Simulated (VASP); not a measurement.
A 63-atom supercell of C (diamond) holds Al on the C site with a neighbouring C vacancy in charge state +0. Its atoms are relaxed twice in PBE, for total moments of 1 and 3 μB, and each state's energy is then computed in HSE06 at its fixed PBE geometry, with the moment held. These are HSE06 screened hybrid, VASP's PBE PAW potentials (set 64) (plane waves; VASP) values and carry that method's errors. Run with PREC = Normal, LREAL = Auto, ISYM = 0, EDIFF = 1E-5, 400 eV cut-off, 1×1×1 Γ-centred mesh, Gaussian smearing of 0.050 eV, potentials C Al.

The supercell is sampled at Γ alone, which is coarse: total energies, pressure and levels can be off, energies of defects by several tenths of an eV.

Question: Which spin state lies lower, and by how much?

Answer: The state with 1 μB lies lower, by 0.87 eV.

The cell is a supercell with a defect, built from C (diamond). The cell's shape comes from a PBE relaxation.
